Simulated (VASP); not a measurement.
# TlGaSe2 (P4/mmm) in VASP: notebook, part 2 of 2

VASP 6.6.1.

### Step 5. Single point, r2SCAN, collinear spin, zero start

Input file POSCAR:

```
TlGaSe2
1.0
    4.1665597905      0.0000000000      0.0000000000
    0.0000000000      4.1665597905      0.0000000000
    0.0000000000      0.0000000000      5.5918656613
Tl Se Ga
1 2 1
Direct
    0.0000000000      0.0000000000      0.0000000000
    0.0000000000      0.0000000000      0.5000000000
    0.5000000000      0.5000000000      0.0000000000
    0.5000000000      0.5000000000      0.5000000000
```

Input file INCAR.step1:

```
PREC = Accurate
ENCUT = 520
ISMEAR = -1
SIGMA = 0.02
LREAL = F
LASPH = T
NELM = 150
ISPIN = 2
MAGMOM = 0 0 0 0
NBANDS = 31
GGA = PE
ALGO = Normal
EDIFF = 1E-4
LWAVE = T
LCHARG = F
```

Input file INCAR.step2:

```
PREC = Accurate
ENCUT = 520
EDIFF = 1E-6
ISMEAR = -1
SIGMA = 0.02
LREAL = F
LASPH = T
NELM = 150
ALGO = Normal
ISIF = 2
LWAVE = F
LCHARG = F
ISPIN = 2
MAGMOM = 0 0 0 0
LORBIT = 11
METAGGA = R2SCAN
LMIXTAU = T
NBANDS = 31
ISTART = 1
```

Input file KPOINTS:

```
regular mesh
0
Gamma
  4 4 4
```

Potentials or basis: VASP PAW PBE potentials, release 64 (Tl_d, Se, Ga_d).

Started as:

```bash
cat potpaw_PBE.64/Tl_d/POTCAR potpaw_PBE.64/Se/POTCAR potpaw_PBE.64/Ga_d/POTCAR > POTCAR
cp INCAR.step1 INCAR
mpirun -np 1 vasp_std > vasp.out
cp INCAR.step2 INCAR
mpirun -np 1 vasp_std > vasp.out
```

OUTCAR:

```text
PREC = Accurate
   ENCUT = 520
   EDIFF = 1E-6
   ISMEAR = -1
   LREAL = F
   LASPH = T
   NELM = 150
   ISIF = 2
   ISPIN = 2
   LORBIT = 11
   METAGGA = R2SCAN
   ISTART = 1

 ion  position               nearest neighbor table
   1  0.000  0.000  0.000-   2 2.80   2 2.80   3 2.95   3 2.95   3 2.95   3 2.95
   2  0.000  0.000  0.500-   1 2.80   1 2.80
   3  0.500  0.500  0.000-   4 2.80   4 2.80   1 2.95   1 2.95   1 2.95   1 2.95
   4  0.500  0.500  0.500-   3 2.80   3 2.80

  LATTYP: Found a simple tetragonal cell.
 ALAT       =     4.1665597905
 C/A-ratio  =     1.3420821835

  Lattice vectors:

 A1 = (   4.1665597905,   0.0000000000,   0.0000000000)
 A2 = (   0.0000000000,   4.1665597905,   0.0000000000)
 A3 = (   0.0000000000,   0.0000000000,   5.5918656613)

Analysis of symmetry for initial positions (statically):
=====================================================================
 Subroutine PRICEL returns:
 Original cell was already a primitive cell.

 Routine SETGRP: Setting up the symmetry group for a
 simple tetragonal supercell.

 Subroutine GETGRP returns: Found 16 space group operations
 (whereof 16 operations were pure point group operations)
 out of a pool of 16 trial point group operations.

The static configuration has the point symmetry D_4h.

Analysis of symmetry for dynamics (positions and initial velocities):
=====================================================================
 Subroutine PRICEL returns:
 Original cell was already a primitive cell.

 Routine SETGRP: Setting up the symmetry group for a
 simple tetragonal supercell.

 Subroutine GETGRP returns: Found 16 space group operations
 (whereof 16 operations were pure point group operations)
 out of a pool of 16 trial point group operations.

The dynamic configuration has the point symmetry D_4h.

Analysis of structural, dynamic, and magnetic symmetry:
=====================================================================
 Subroutine PRICEL returns:
 Original cell was already a primitive cell.

 Routine SETGRP: Setting up the symmetry group for a
 simple tetragonal supercell.

 Subroutine GETGRP returns: Found 16 space group operations
 (whereof 16 operations were pure point group operations)
 out of a pool of 16 trial point group operations.

The overall configuration has the point symmetry D_4h.

 Subroutine INISYM returns: Found 16 space group operations
 (whereof 16 operations are pure point group operations),
 and found     1 'primitive' translations

----------------------------------------------------------------------------------------

                                     Primitive cell

  volume of cell :      97.0760

  direct lattice vectors                    reciprocal lattice vectors
     4.166559791  0.000000000  0.000000000     0.240006156  0.000000000  0.000000000
     0.000000000  4.166559791  0.000000000     0.000000000  0.240006156  0.000000000
     0.000000000  0.000000000  5.591865661     0.000000000  0.000000000  0.178831192

  length of vectors
     4.166559791  4.166559791  5.591865661     0.240006156  0.240006156  0.178831192

  position of ions in fractional coordinates (direct lattice)
     0.000000000  0.000000000  0.000000000
[... 74 lines left out ...]
   NELM   =    150;   NELMIN=  2; NELMDL=  0     # of ELM steps
   EDIFF  = 0.1E-05   stopping-criterion for ELM
   LREAL  =      F    real-space projection
   EDIFFG = 0.1E-04   stopping-criterion for IOM
   NSW    =      0    number of steps for IOM
   IBRION =     -1    ionic relax: 0-MD 1-quasi-New 2-CG
   NFREE  =      0    steps in history (QN), initial steepest desc. (CG)
   ISIF   =      2    stress and relaxation
   ISYM   =      2    0-nonsym 1-usesym 2-fastsym
   POTIM  = 0.5000    time-step for ionic-motion
   TEBEG  =    0.0;   TEEND  =   0.0 temperature during run
   PSTRESS=    0.0 pullay stress
   NELECT =      38.0000    total number of electrons
   NUPDOWN=      -1.0000    fix difference up-down
   EMIN   =  10.00;   EMAX   =-10.00  energy-range for DOS
   EFERMI =   0.00;   METHOD = LEGACY
   ISMEAR =    -1;   SIGMA  =   0.02  broadening in eV -4-tet -1-fermi 0-gaus
   EFERMI_NEDOS =   21; number of points for ismear=-14 and -15
   IALGO  =     38    algorithm
   IMIX   =      4    mixing-type and parameters
     AMIX     =   0.40;   BMIX     =  1.00
     AMIX_MAG =   1.60;   BMIX_MAG =  1.00
  volume/ion in A,a.u.               =      24.27       163.78
  Fermi-wavevector in a.u.,A,eV,Ry     =   1.197564  2.263068 19.512923  1.434159
  Thomas-Fermi vector in A             =   2.333476
   LORBIT       =     11    0 simple, 1 ext, 2 COOP (PROOUT), +10 PAW based schemes
   METAGGA = R2SCAN    functional components
   LHFCALC =     F    Hartree Fock is set to
   AEXX    =    0.0000 exact exchange contribution
   IVDW    =     0    specifies the selected vdW correction
   LEPSILON=     F    determine dielectric tensor
   LRPA    =     F    only Hartree local field effects (RPA)
 spin polarized calculation
  energy-cutoff  :      520.00
  volume of cell :       97.08
 maximum number of plane-waves:      2636
 NGX is ok and might be reduce to    32
   NGX = 15   NGY = 15   NGZ = 21

 number of electron      37.9999994 magnetization       0.0000001

 number of electron      37.9999994 magnetization      -0.0000001

 Free energy of the ion-electron system (eV)
  ---------------------------------------------------
  ext. energy  EPLUGINS =         0.00000000
  ---------------------------------------------------
  free energy    TOTEN  =       -94.43367831 eV

  energy without entropy =      -94.43127713  energy(sigma->0) =      -94.43247772

 E-fermi :   4.6711     XC(G=0): -10.5131

 val. band max:        4.6322347008   @ k =   0.2500   0.2500   0.2500
 cond. band min:       4.7581986382   @ k =   0.2500   0.0000   0.0000
 fundamental gap:      0.1259639373
 Fermi energy:         4.6710583488

 spin component 1

 k-point     1 :       0.0000    0.0000    0.0000
  band No.  band energies     occupation
      1     -10.8264      1.00000
      2     -10.7181      1.00000
      3     -10.7152      1.00000
      4     -10.6917      1.00000
      5     -10.6917      1.00000
      6      -9.9533      1.00000
[... 601 lines left out ...]
     30      14.9314      0.00000
     31      17.4046      0.00000
 Fermi energy:         4.6710583488

 spin component 2

 k-point     1 :       0.0000    0.0000    0.0000
  band No.  band energies     occupation
      1     -10.8264      1.00000
      2     -10.7181      1.00000
      3     -10.7152      1.00000
      4     -10.6917      1.00000
      5     -10.6917      1.00000
      6      -9.9533      1.00000
[... 601 lines left out ...]
     30      14.9314      0.00000
     31      17.4046      0.00000

------------------------ aborting loop because EDIFF is reached ----------------------------------------

  FORCE on cell =-STRESS in cart. coord.  units (eV):
  Direction    XX          YY          ZZ          XY          YZ          ZX
  --------------------------------------------------------------------------------------
  -------------------------------------------------------------------------------------
  Total       -0.2352827     -0.2352827      0.3481857      0.0000000      0.0000000      0.0000000
  in kB       -3.8831893     -3.8831893      5.7465815      0.0000000      0.0000000      0.0000000
  external PRESSURE =      -0.6732657 kB  Pullay stress =       0.0000000 kB

 VOLUME and BASIS-vectors are now :
 -----------------------------------------------------------------------------
  energy-cutoff  :      520.00
  volume of cell :       97.08
      direct lattice vectors                 reciprocal lattice vectors
     4.166559791  0.000000000  0.000000000     0.240006156  0.000000000  0.000000000
     0.000000000  4.166559791  0.000000000     0.000000000  0.240006156  0.000000000
     0.000000000  0.000000000  5.591865661     0.000000000  0.000000000  0.178831192

 POSITION                                       TOTAL-FORCE (eV/Angst)
 -----------------------------------------------------------------------------------
      0.00000      0.00000      0.00000         0.000000      0.000000      0.000000
      0.00000      0.00000      2.79593         0.000000      0.000000      0.000000
      2.08328      2.08328      0.00000         0.000000      0.000000      0.000000
      2.08328      2.08328      2.79593         0.000000      0.000000      0.000000
 -----------------------------------------------------------------------------------
    total drift:                                0.000000      0.000000     -0.000000

  FREE ENERGIE OF THE ION-ELECTRON SYSTEM (eV)
  ---------------------------------------------------
  free  energy   TOTEN  =       -94.4336783140 eV

  energy  without entropy=      -94.4312771317  energy(sigma->0) =      -94.43247772

 total charge

# of ion       s       p       d       tot
------------------------------------------
    1        1.078   0.414   9.690  11.182
    2        1.474   2.326   0.029   3.828
    3        1.476   2.334   0.029   3.839
    4        1.021   0.372   9.960  11.354
--------------------------------------------------
tot          5.049   5.446  19.708  30.203

 magnetization (x)

# of ion       s       p       d       tot
------------------------------------------
    1       -0.000   0.000  -0.000  -0.000
    2        0.000  -0.000   0.000  -0.000
    3        0.000   0.000  -0.000   0.000
    4       -0.000  -0.000  -0.000  -0.000
--------------------------------------------------
tot          0.000   0.000  -0.000   0.000
```

Run time: 5.7 min. Hardware: 1 thread of Intel Xeon Platinum 8259CL at 2.50GHz (Skylake/Cascade Lake), shared host; peak memory 0.3 GiB.

Results:

| Property | Result |
| --- | --- |
| Free energy | -94.4337 eV |
| Pressure | -0.1 GPa |
| Band gap on the k mesh | zero (filled and empty bands overlap) |
| Net moment | 0.00 μB per cell |
| Valence electrons inside the program's atomic spheres | Tl 11.18; Se 3.83, 3.84; Ga 11.35 |

Caveat: the k points lie up to 0.38 Å⁻¹ apart, too coarse for converged energies and pressures of a metal; the PAW data sets were made with another functional, which shifts forces and pressure a little; spin-orbit coupling is left out, which moves the levels of the heavy elements.

### Step 6. Summary

| level | spin | smearing | gap on the mesh (eV) | pressure (GPa) |
| --- | --- | --- | --- | --- |
| PBEsol | off | fermi-dirac 0.02 eV | none | -1.6 |
| r2SCAN | off | fermi-dirac 0.02 eV | none | -0.1 |
| r2SCAN | off | methfessel-paxton 0.05 eV | none | -0.1 |
| r2SCAN | collinear, zero start | fermi-dirac 0.02 eV | none | -0.1 |

Alike in all rows: task single point; potentials or basis VASP PAW PBE potentials, release 64 (Tl_d, Se, Ga_d); cell as given; k mesh 4 × 4 × 4; cutoff (eV) 520.

Caveats: all runs use coarse meshes; the PAW data sets were made with another functional, which shifts forces and pressure a little; spin-orbit coupling is left out, which moves the levels of the heavy elements.

Total energies depend on the potentials used, so only differences within one code and one set of settings carry meaning.
